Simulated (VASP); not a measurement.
```yaml
crystal:
  lattice:
    - [4.01543, 0.00000, 0.00000]
    - [-2.00772, 3.47746, 0.00000]
    - [0.00000, 0.00000, 6.81288]
  atoms:
    - { symbol: Ca, position: [0.00000, 0.00000, 0.00000] }
    - { symbol: Zn, position: [0.33333, 0.66667, 0.63328] }
    - { symbol: Zn, position: [0.66667, 0.33333, 0.36672] }
    - { symbol: P, position: [0.66667, 0.33333, 0.73625] }
    - { symbol: P, position: [0.33333, 0.66667, 0.26375] }
```

The base run (VASP): PBE GGA, plane waves, VASP's PBE PAW potentials (set 64). Settings: 400 eV cut-off, 6×6×3 Γ-centred mesh, Gaussian smearing of 0.050 eV, potentials Ca_sv Zn P.

The k-point mesh is varied in two ways at once, its spacing (KSPACING) and whether it is centred on Γ (KGAMMA), so the rows don't form a series in spacing alone; ΔE counts from the most expensive setting. The base run took about 20 core-seconds. Costs are core time on shared hosts, one run each; read them as rough ratios.

Pressures at a finite cut-off, here 400 eV, hold a Pulay part, which wasn't tested here.

| setting | cost over the base run | electronic steps | ΔE (meV/atom) | pressure (GPa) |
|---|---|---|---|---|
| KGAMMA = .FALSE., KSPACING = 0.8, KPOINTS file removed | about 1/2 | 14 | 85.1 | 1.89 |
| KGAMMA = .TRUE., KSPACING = 0.5, KPOINTS file removed | within a factor of 2 | 14 | 23.7 | 1.53 |
| KGAMMA = .FALSE., KSPACING = 0.6, KPOINTS file removed | within a factor of 2 | 14 | -7.0 | 1.35 |
| base run | reference | 14 | 3.1 | 1.41 |
| KGAMMA = .FALSE., KSPACING = 0.35, KPOINTS file removed | within a factor of 2 | 14 | -0.6 | 1.39 |
| KGAMMA = .TRUE., KSPACING = 0.16, KPOINTS file removed | about 5 times | 14 | 0.0 | 1.40 |

Left out are runs that failed, have no time on record or changed the cell.

The structure comes from a computed database's CaZn2P2 entry (P-3m1); how it stands against other phases isn't given here. The cell was not relaxed at this level.
